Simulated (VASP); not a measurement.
```xyz
4
Lattice="2.1202 1.2241 6.7359 -2.1202 1.2241 6.7359 0.0000 -2.4482 6.7359" Properties=species:S:1:pos:R:3 pbc="T T T"
Ag     0.0000     0.0000    10.1039
Sb     0.0000     0.0000     0.0000
Te     0.0000     0.0000     4.9156
Te     0.0000     0.0000    15.2922
```

These are LDA (Ceperley-Alder, Perdew-Zunger), VASP's LDA PAW potentials (set 64) (plane waves; VASP) values and carry that method's errors. Numerical set-up: 400 eV cut-off, 10×10×10 Γ-centred mesh, tetrahedra with Blöchl corrections, potentials Ag Sb Te.

Unless said otherwise, spin-orbit coupling is left out, though it shifts the bands of the heavy elements here.

Q: What does the run give for the energy per atom (σ→0), band gap (on the k-mesh) with the smallest direct gap where there is one?

A: 
```
Item                                                        Result
------------------------  ----------------------------------------
band gap (on the k-mesh)  none (metal, semimetal or under 0.01 eV)
energy per atom (σ→0)                               -4.128 eV/atom
```

The absolute energy has meaning only against runs of the same code, potentials and settings.

The structure comes from a computed database's AgSbTe2 entry (R-3m); how it stands against other phases isn't given here. It was relaxed first, which changed the volume by -9 %.
